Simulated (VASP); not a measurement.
These are r2SCAN meta-GGA, VASP's PBE PAW potentials (set 64) (plane waves; VASP) values and carry that method's errors.

Input for VASP

POSCAR:
```
BaS3
1.0
  6.8231389991   0.0000000000   0.0000000000
  0.0000000000   6.8231389991   0.0000000000
  0.0000000000   0.0000000000   4.1337926416
Ba S
2 6
Cartesian
  6.8231389991   0.0000000000   4.1337926416
  3.4115694996   3.4115694996   0.0000000000
  0.0000000000   3.4115694996   0.8457293841
  3.4115694996   0.0000000000   3.2880632575
  1.2318884648   2.1796810348   1.9748868772
  4.6434579643   1.2318884648   2.1589057644
  2.1796810348   5.5912505343   2.1589057644
  5.5912505343   4.6434579643   1.9748868772
```

INCAR:
```
ALGO = Normal
EDIFF = 1E-6
EDIFFG = -0.02
ENCUT = 400
IBRION = 2
ISIF = 3
ISMEAR = 0
LASPH = .True.
LCHARG = .False.
LMAXMIX = 4
LMIXTAU = .True.
LREAL = .False.
LWAVE = .False.
METAGGA = R2SCAN
NELM = 100
NSW = 60
PREC = Accurate
SIGMA = 0.05
SYSTEM = BaS3
```

KPOINTS:
```
Automatic mesh
0
Gamma
3 3 5
0 0 0
```

POTCAR, in this order: Ba_sv S (PBE.64 set). Program: vasp_std.

What VASP printed:

**OSZICAR**
```
       N       E                     dE             d eps       ncg     rms          rms(c)
DAV:   1     0.246462124222E+03    0.24646E+03   -0.22489E+04   594   0.125E+03
DAV:   2    -0.981056823032E+02   -0.34457E+03   -0.34019E+03   870   0.250E+02
DAV:   3    -0.123810647077E+03   -0.25705E+02   -0.25527E+02   764   0.710E+01
DAV:   4    -0.124491197473E+03   -0.68055E+00   -0.67930E+00   916   0.118E+01
DAV:   5    -0.124499364345E+03   -0.81669E-02   -0.81643E-02   746   0.131E+00    0.214E+01
DAV:   6    -0.117042346662E+03    0.74570E+01   -0.34383E+00   755   0.953E+00    0.156E+01
DAV:   7    -0.104676280996E+03    0.12366E+02   -0.60326E+00   746   0.122E+01    0.291E+00
DAV:   8    -0.110339138114E+03   -0.56629E+01   -0.43667E+00   659   0.126E+01    0.202E+00
DAV:   9    -0.110940327351E+03   -0.60119E+00   -0.53520E-01   663   0.463E+00    0.177E+00
DAV:  10    -0.110910569530E+03    0.29758E-01   -0.42243E-02   769   0.137E+00    0.102E+00
DAV:  11    -0.110917090924E+03   -0.65214E-02   -0.54679E-02   630   0.159E+00    0.353E-01
DAV:  12    -0.110955554105E+03   -0.38463E-01   -0.20236E-02   630   0.929E-01    0.129E-01
DAV:  13    -0.110956211143E+03   -0.65704E-03   -0.13270E-03   851   0.227E-01    0.138E-01
DAV:  14    -0.110955152176E+03    0.10590E-02   -0.55659E-04   722   0.189E-01    0.109E-01
DAV:  15    -0.110955949803E+03   -0.79763E-03   -0.68128E-04   745   0.155E-01    0.382E-02
DAV:  16    -0.110956295029E+03   -0.34523E-03   -0.23518E-04   615   0.132E-01    0.246E-02
DAV:  17    -0.110956332025E+03   -0.36995E-04   -0.47811E-05   713   0.488E-02    0.168E-02
DAV:  18    -0.110956335387E+03   -0.33627E-05   -0.67757E-06   739   0.177E-02    0.111E-02
DAV:  19    -0.110956340433E+03   -0.50461E-05   -0.19827E-06   401   0.105E-02    0.296E-03
DAV:  20    -0.110956340835E+03   -0.40144E-06   -0.14848E-06   342   0.696E-03
   1 F= -.11095634E+03 E0= -.11095634E+03  d E =-.110956E+03
       N       E                     dE             d eps       ncg     rms          rms(c)
DAV:   1    -0.111360239932E+03   -0.40390E+00   -0.13593E+01   594   0.184E+01    0.400E+00
DAV:   2    -0.111107075486E+03    0.25316E+00   -0.67856E-01   610   0.415E+00    0.211E+00
DAV:   3    -0.111018044853E+03    0.89031E-01   -0.32494E-01   622   0.257E+00    0.654E-01
DAV:   4    -0.111022787935E+03   -0.47431E-02   -0.26184E-02   774   0.958E-01    0.458E-01
DAV:   5    -0.111015511808E+03    0.72761E-02   -0.11421E-02   633   0.725E-01    0.298E-01
DAV:   6    -0.111022880444E+03   -0.73686E-02   -0.16104E-02   644   0.755E-01    0.653E-02
DAV:   7    -0.111024014471E+03   -0.11340E-02   -0.17012E-03   658   0.246E-01    0.600E-02
DAV:   8    -0.111024086002E+03   -0.71531E-04   -0.10968E-04   908   0.573E-02    0.363E-02
DAV:   9    -0.111024048675E+03    0.37327E-04   -0.12993E-04   736   0.636E-02    0.154E-02
DAV:  10    -0.111024102164E+03   -0.53490E-04   -0.33168E-05   607   0.425E-02    0.537E-03
DAV:  11    -0.111024101193E+03    0.97129E-06   -0.19955E-06   514   0.996E-03
   2 F= -.11102410E+03 E0= -.11102410E+03  d E =-.677604E-01
       N       E                     dE             d eps       ncg     rms          rms(c)
DAV:   1    -0.111024101725E+03    0.43950E-06   -0.84626E-06   606   0.151E-02    0.515E-03
DAV:   2    -0.111024101711E+03    0.13418E-07   -0.17385E-06   318   0.797E-03
   3 F= -.11102410E+03 E0= -.11102410E+03  d E =-.677609E-01
       N       E                     dE             d eps       ncg     rms          rms(c)
DAV:   1    -0.111036012502E+03   -0.11911E-01   -0.36847E+00   594   0.806E+00    0.209E+00
DAV:   2    -0.111048638847E+03   -0.12626E-01   -0.20852E-01   747   0.229E+00    0.423E-01
DAV:   3    -0.111045373804E+03    0.32650E-02   -0.12399E-02   736   0.561E-01    0.307E-01
DAV:   4    -0.111044546059E+03    0.82775E-03   -0.38179E-03   773   0.321E-01    0.244E-01
DAV:   5    -0.111042691543E+03    0.18545E-02   -0.29827E-03   596   0.380E-01    0.727E-02
DAV:   6    -0.111044602614E+03   -0.19111E-02   -0.27144E-03   596   0.344E-01    0.433E-02
DAV:   7    -0.111044836516E+03   -0.23390E-03   -0.20847E-04   664   0.968E-02    0.155E-02
DAV:   8    -0.111044828418E+03    0.80989E-05   -0.31126E-05   692   0.373E-02    0.575E-03
DAV:   9    -0.111044841123E+03   -0.12705E-04   -0.19779E-05   605   0.323E-02    0.229E-03
DAV:  10    -0.111044844573E+03   -0.34505E-05   -0.37743E-06   538   0.151E-02    0.890E-04
DAV:  11    -0.111044844673E+03   -0.99516E-07   -0.29691E-07   325   0.406E-03
   4 F= -.11104484E+03 E0= -.11104484E+03  d E =-.207430E-01
       N       E                     dE             d eps       ncg     rms          rms(c)
DAV:   1    -0.111044922314E+03   -0.77741E-04   -0.16254E-02   596   0.537E-01    0.124E-01
DAV:   2    -0.111044964870E+03   -0.42556E-04   -0.95323E-04   747   0.153E-01    0.319E-02
DAV:   3    -0.111044949434E+03    0.15436E-04   -0.58278E-05   808   0.385E-02    0.277E-02
DAV:   4    -0.111044947997E+03    0.14374E-05   -0.15407E-05   730   0.203E-02    0.198E-02
DAV:   5    -0.111044941608E+03    0.63891E-05   -0.14128E-05   599   0.258E-02    0.506E-03
DAV:   6    -0.111044951919E+03   -0.10311E-04   -0.13440E-05   600   0.243E-02    0.378E-03
DAV:   7    -0.111044953297E+03   -0.13786E-05   -0.41855E-07   308   0.432E-03    0.204E-03
DAV:   8    -0.111044953393E+03   -0.95808E-07   -0.25080E-07   303   0.329E-03
   5 F= -.11104495E+03 E0= -.11104495E+03  d E =-.208517E-01
       N       E                     dE             d eps       ncg     rms          rms(c)
DAV:   1    -0.111046288859E+03   -0.13356E-02   -0.72321E-02   618   0.129E+00    0.200E-01
DAV:   2    -0.111045748837E+03    0.54002E-03   -0.27880E-03   728   0.268E-01    0.102E-01
DAV:   3    -0.111045625676E+03    0.12316E-03   -0.55685E-04   719   0.118E-01    0.512E-02
DAV:   4    -0.111045606681E+03    0.18995E-04   -0.88973E-05   704   0.561E-02    0.337E-02
DAV:   5    -0.111045599077E+03    0.76034E-05   -0.56148E-05   616   0.500E-02    0.178E-02
DAV:   6    -0.111045599914E+03   -0.83722E-06   -0.53936E-05   609   0.495E-02    0.537E-03
DAV:   7    -0.111045606229E+03   -0.63144E-05   -0.95180E-06   621   0.214E-02    0.290E-03
DAV:   8    -0.111045606277E+03   -0.48652E-07   -0.61232E-07   343   0.523E-03
   6 F= -.11104561E+03 E0= -.11104561E+03  d E =-.652884E-03
```

### OUTCAR
```
------------------------ aborting loop because EDIFF is reached ----------------------------------------
  FORCE on cell =-STRESS in cart. coord.  units (eV):
  Direction    XX          YY          ZZ          XY          YZ          ZX
  --------------------------------------------------------------------------------------
  Total       -0.0591718     -0.0591718      0.0911208      0.0000000      0.0000000      0.0000000
  in kB       -0.4650106     -0.4650106      0.7160861      0.0000000      0.0000000      0.0000000
  external PRESSURE =      -0.0713117 kB  Pullay stress =       0.0000000 kB
  volume of cell :      203.87
      direct lattice vectors                 reciprocal lattice vectors
     6.950401654 -0.000000000  0.000000000     0.143876577 -0.000000000 -0.000000000
    -0.000000000  6.950401654 -0.000000000    -0.000000000  0.143876577  0.000000000
     0.000000000 -0.000000000  4.220295529    -0.000000000  0.000000000  0.236950231
 POSITION                                       TOTAL-FORCE (eV/Angst)
 -----------------------------------------------------------------------------------
      0.00000      0.00000      0.00000        -0.000000     -0.000000      0.000000
      3.47520      3.47520      0.00000        -0.000000     -0.000000      0.000000
      0.00000      3.47520      0.89251        -0.000000      0.000000     -0.014280
      3.47520      0.00000      3.32778         0.000000     -0.000000      0.014280
      1.23687      2.23833      2.00368        -0.011049      0.011049      0.009478
      4.71207      1.23687      2.21662        -0.011049     -0.011049     -0.009478
      2.23833      5.71353      2.21662         0.011049      0.011049     -0.009478
      5.71353      4.71207      2.00368         0.011049     -0.011049      0.009478
 -----------------------------------------------------------------------------------
    total drift:                                0.000000      0.000000      0.000000
  FREE ENERGIE OF THE ION-ELECTRON SYSTEM (eV)
  ---------------------------------------------------
  free  energy   TOTEN  =      -111.0456062774 eV

  energy  without entropy=     -111.0456062774  energy(sigma->0) =     -111.04560628

 reached required accuracy - stopping structural energy minimisation
```
(Selected blocks of OUTCAR.)

File CONTCAR:
```
BaS3
   1.00000000000000
     6.9504016542332163   -0.0000000000000000    0.0000000000000000
    -0.0000000000000000    6.9504016542332163   -0.0000000000000000
     0.0000000000000000   -0.0000000000000000    4.2202955293775872
  Ba              S
     2     6
Direct
     0.0000000000000000    0.0000000000000000    0.0000000000000000
     0.5000000000000000    0.5000000000000000    0.0000000000000000
     0.0000000000000000    0.5000000000000000    0.2114813979721309
     0.5000000000000000    0.0000000000000000    0.7885186020278691
     0.1779563271575715    0.3220436728424285    0.4747712870837238
     0.6779563271575716    0.1779563271575715    0.5252287129162759
     0.3220436728424285    0.8220436728424284    0.5252287129162759
     0.8220436728424284    0.6779563271575716    0.4747712870837238
```

Energy and stress use the plane-wave basis of the starting cell.

The compound is BaS3 in the sg113 structure. This run relaxes it. Symmetry was kept, so distortions that lower it aren't found. The start is the result of an earlier pass.
